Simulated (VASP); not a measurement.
OSZICAR of a VASP run on BGe$_{43}$H$_{16}$:

File OSZICAR:
```
       N       E                     dE             d eps       ncg     rms          rms(c)
DAV:   1    -0.247404522518E+03   -0.24740E+03   -0.22463E-05  2888   0.124E-02    0.378E-03
DAV:   2    -0.247404521379E+03    0.11398E-05   -0.14810E-05  3296   0.136E-02    0.308E-03
DAV:   3    -0.247404520444E+03    0.93513E-06   -0.55681E-06  2544   0.968E-03    0.172E-03
DAV:   4    -0.247404520123E+03    0.32073E-06   -0.27733E-06  2584   0.467E-03
   1 F= -.24740452E+03 E0= -.24739838E+03  d E =-.122710E-01  mag=     1.0000
```

Which electronic solver shows in the log?

It is blocked Davidson (ALGO = Normal, or the opening steps of other solvers). The INCAR had ALGO = Normal.

How was spin treated?

Collinear spin (ISPIN = 2): the summary line carries one mag value, 1.00 μB in the cell.

Can the final energy be trusted as converged?

The run converged. It stopped with EDIFF = 1E-6, NELM = 100 (PBE GGA, plane waves, VASP's PBE PAW potentials (set 64)). This is electronic convergence at fixed atoms: forces up to 0.13 eV/Å remain, so the geometry is not fully relaxed.

The cell is a thin slab with vacuum, built from Ge (diamond). The total moment is imposed (NUPDOWN), so this need not be the lowest spin state.
